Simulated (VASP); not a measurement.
Data:

```
HfN
1.0
    0.00000     2.26717     2.35785
    2.35785     0.00000     2.35785
    2.35785     2.26717     0.00000
Hf N
1 1
Cartesian
  0.00000   0.00000   0.00000
  2.35785   2.26717   2.35785
```

Calculation: PBE GGA, VASP's PBE PAW potentials (set 64) (plane waves; VASP). Run with 600 eV cut-off, 14×14×14 Γ-centred mesh, first-order Methfessel-Paxton smearing of 0.10 eV, potentials Hf_pv N.

Problem. Give the stress tensor in GPa (positive for a compressed cell).

Solution. 
```
-21.49    0.00    0.00
  0.00   -8.54    0.00
  0.00    0.00  -21.49
```
The pressure is its mean diagonal, -17.17 GPa.

The compound is HfN in the rock salt structure. This cell was strained or had an atom moved on purpose. The electron count is odd and the run is not spin-polarised, which forces a metal.
